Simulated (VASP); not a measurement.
A run of VASP 6.6.1:

The input INCAR:

```
SYSTEM = Li2Ge
ALGO     = Normal         ! electronic algorithm
EDIFF    = 1E-6           ! SCF threshold, eV
ENCUT    = 520            ! plane-wave cutoff, eV
GGA      = PE             ! functional
ISIF     = 2              ! what is computed and relaxed
ISMEAR   = 0              ! smearing method
LASPH    = .True.         ! aspherical terms in the spheres
LCHARG   = .False.        ! write CHGCAR
LREAL    = .False.        ! projectors in reciprocal space
LWAVE    = .False.        ! write WAVECAR
NBANDS   = 29             ! bands
NELM     = 100            ! most SCF steps
PREC     = Accurate       ! precision mode
SIGMA    = 0.1            ! smearing width, eV
```

Contents of KPOINTS:

```
k-points
0
Gamma
  4 4 3
  0 0 0
```

The input POSCAR:

```
Li2Ge
1.0
    4.2825860000      0.0173410000      0.0286310000
   -2.1262750000      3.8228710000      0.0057010000
   -2.0970890000      1.3001530000      6.0334390000
Ge Li
2 4
Direct
    0.4155295229      0.5921248862      0.2510644875
    0.2358793633      0.6975428153      0.7886598085
    0.7848335406      0.0321935365      0.4624190110
    0.7088399107      0.3595660606      0.0265732890
    1.0614971166      0.0353737111     -0.0095616098
    0.5256323185      0.3477287689      0.6695341114
```

Potentials or basis: VASP PAW PBE potentials, release 64 (Ge_d, Li_sv).

Launch:

```sh
$ cat potpaw_PBE.64/Ge_d/POTCAR potpaw_PBE.64/Li_sv/POTCAR > POTCAR
$ mpirun -np 1 vasp_std > vasp.out
```

Hardware: 1 thread of Intel(R) Xeon(R) 6975P-C (Granite Rapids) (shared host).

Task: How long does it take, and how much memory?

Result: Run time: 38 s on 1 thread of Intel(R) Xeon(R) 6975P-C (Granite Rapids), on a shared host, peak memory 0.25 GiB. Counts: scf iterations 13, k points 26.
